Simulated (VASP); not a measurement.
These are PBEsol GGA, VASP's PBE PAW potentials (set 64) (plane waves; VASP 6.6.1) values and carry that method's errors.

VASP input:

INCAR:
```
LWAVE  =  .FALSE.
NSW  =  40   # most ionic steps
LASPH  =  .TRUE.
SYSTEM  =  ZnS
GGA  =  PS   # PBEsol
LCHARG  =  .FALSE.
PREC  =  Accurate
LREAL  =  .FALSE.   # projection in real space or not
ENCUT  =  500   # plane-wave cut-off (eV)
LMAXMIX  =  4
SIGMA  =  0.05   # width (eV)
PSTRESS  =  450
ALGO  =  Normal
EDIFF  =  1E-6   # SCF stop (eV)
ISMEAR  =  0   # Gaussian
NELM  =  100   # most electronic steps
EDIFFG  =  -0.02   # ionic stop
ISIF  =  3   # ions, shape and volume
IBRION  =  2   # conjugate gradients
```

POSCAR:
```
ZnS
1
    1.6912496129    -2.9293291452    -0.0000000000
    1.6912496129     2.9293291452     0.0000000000
    0.0000000000     0.0000000000     5.7674649228
Zn S
2 2
Direct
  0.6666670000   0.3333330000   0.5062229583
  0.3333330000   0.6666670000   0.0062229583
  0.6666670000   0.3333330000   0.8687770417
  0.3333330000   0.6666670000   0.3687770417
```

### KPOINTS
```
Regular mesh
0
G
 8 8 4
0 0 0
```

POTCAR, in this order: Zn S (PBE.64 set). Program: vasp_std.

The run wrote:

**OSZICAR**
```
       N       E                     dE             d eps       ncg     rms          rms(c)
DAV:   1     0.244235175184E+03    0.24424E+03   -0.17512E+04  1320   0.214E+03
DAV:   2     0.814338947035E+01   -0.23609E+03   -0.23040E+03  1350   0.398E+02
DAV:   3    -0.136608753271E+02   -0.21804E+02   -0.21695E+02  1590   0.126E+02
DAV:   4    -0.141378777877E+02   -0.47700E+00   -0.47657E+00  1560   0.190E+01
DAV:   5    -0.141467876783E+02   -0.89099E-02   -0.89087E-02  1590   0.258E+00    0.188E+01
DAV:   6    -0.130421661250E+02    0.11046E+01   -0.32546E+00  1650   0.621E+01    0.134E+01
DAV:   7    -0.130594674874E+02   -0.17301E-01   -0.31695E+00  1350   0.134E+01    0.466E+00
DAV:   8    -0.130265274435E+02    0.32940E-01   -0.78061E-02  1590   0.201E+00    0.144E+00
DAV:   9    -0.130125790419E+02    0.13948E-01   -0.51437E-02  1470   0.176E+00    0.328E-01
DAV:  10    -0.130126262081E+02   -0.47166E-04   -0.15270E-03  1608   0.372E-01    0.333E-01
DAV:  11    -0.130128486077E+02   -0.22240E-03   -0.20499E-04  1964   0.364E-01    0.160E-01
DAV:  12    -0.130126183317E+02    0.23028E-03   -0.73962E-04  1984   0.610E-01    0.194E-01
DAV:  13    -0.130126369764E+02   -0.18645E-04   -0.21271E-04  1606   0.943E-02    0.107E-01
DAV:  14    -0.130126380349E+02   -0.10585E-05   -0.38217E-06  1462   0.167E-02    0.115E-01
DAV:  15    -0.130126361518E+02    0.18831E-05   -0.22549E-06   998   0.242E-02    0.353E-02
DAV:  16    -0.130126362079E+02   -0.56081E-07   -0.45119E-06  1268   0.197E-02
   1 F= 0.30380192E+01 E0= 0.30380192E+01  d E =0.303802E+01
```

**OUTCAR**
```
------------------------ aborting loop because EDIFF is reached ----------------------------------------
  FORCE on cell =-STRESS in cart. coord.  units (eV):
  Direction    XX          YY          ZZ          XY          YZ          ZX
  --------------------------------------------------------------------------------------
  Total       16.0674588     16.0674466     16.0713659      0.0000000      0.0000000      0.0000000
  in kB      450.4711027    450.4707605    450.5806435      0.0000000      0.0000000      0.0000000
  external PRESSURE =       0.5075022 kB  Pullay stress =     450.0000000 kB
  volume of cell :       57.15
      direct lattice vectors                 reciprocal lattice vectors
     1.691249613 -2.929329145  0.000000000     0.295639388 -0.170687545  0.000000000
     1.691249613  2.929329145  0.000000000     0.295639388  0.170687545  0.000000000
     0.000000000  0.000000000  5.767464923     0.000000000  0.000000000  0.173386403
  FREE ENERGIE OF THE ION-ELECTRON SYSTEM (eV)
  ---------------------------------------------------
  free  energy   TOTEN  =       -13.0126362079 eV

  energy  without entropy=      -13.0126362079  energy(sigma->0) =      -13.01263621
  enthalpy is  TOTEN    =         3.0380192279 eV   P V=       16.0506554358

 reached required accuracy - stopping structural energy minimisation
```
(Selected blocks of OUTCAR.)

File OUTCAR:
```
 val. band max:        5.7892837084   @ k =   0.0000   0.0000   0.0000

 cond. band min:       8.4212275121   @ k =   0.3750   0.2500   0.0000


 Fermi energy:         6.0007347160

 k-point     1 :       0.0000    0.0000    0.0000
  band No.  band energies     occupation
      1     -10.3362      2.00000
      2      -8.7571      2.00000
      3      -2.7144      2.00000
      4      -2.5670      2.00000
      5      -2.5473      2.00000
      6      -2.5473      2.00000
      7      -2.3901      2.00000
      8      -2.3900      2.00000
      9      -1.7753      2.00000
     10      -1.7753      2.00000
     11      -1.6257      2.00000
     12      -1.6257      2.00000
     13      -1.3857      2.00000
     14       4.3696      2.00000
     15       4.3696      2.00000
     16       5.3255      2.00000
     17       5.7893      2.00000
     18       5.7893      2.00000
     19       9.0962      0.00000
     20       9.6228      0.00000
     21      11.3975      0.00000
     22      11.7263      0.00000

 k-point     2 :       0.1250   -0.0000    0.0000
  band No.  band energies     occupation
      1     -10.1573      2.00000
      2      -8.6442      2.00000
      3      -2.6701      2.00000
      4      -2.6091      2.00000
      5      -2.5174      2.00000
      6      -2.4260      2.00000
      7      -2.3830      2.00000
      8      -2.3379      2.00000
      9      -1.8123      2.00000
     10      -1.7743      2.00000
     11      -1.6136      2.00000
     12      -1.5802      2.00000
     13      -1.3535      2.00000
     14       3.2466      2.00000
     15       3.9663      2.00000
     16       4.7541      2.00000
     17       5.1335      2.00000
     18       5.5765      2.00000
     19       9.6677      0.00000
     20      10.2915      0.00000
     21      11.3541      0.00000
     22      12.0806      0.00000

 k-point     3 :       0.2500   -0.0000    0.0000
  band No.  band energies     occupation
      1      -9.6644      2.00000
...
```

The compound is ZnS in the wurtzite structure, the high-temperature form. It was relaxed first under an external pressure of 45 GPa. At such a pressure real ZnS has the rocksalt structure, so these values are for a hypothetical wurtzite crystal, held in that form by its symmetry during the relaxation; whether it is even metastable there wasn't tested. The band edges are the extremes on the 8 × 8 × 4 mesh, which misses the K point, so the true conduction band minimum may lie lower.
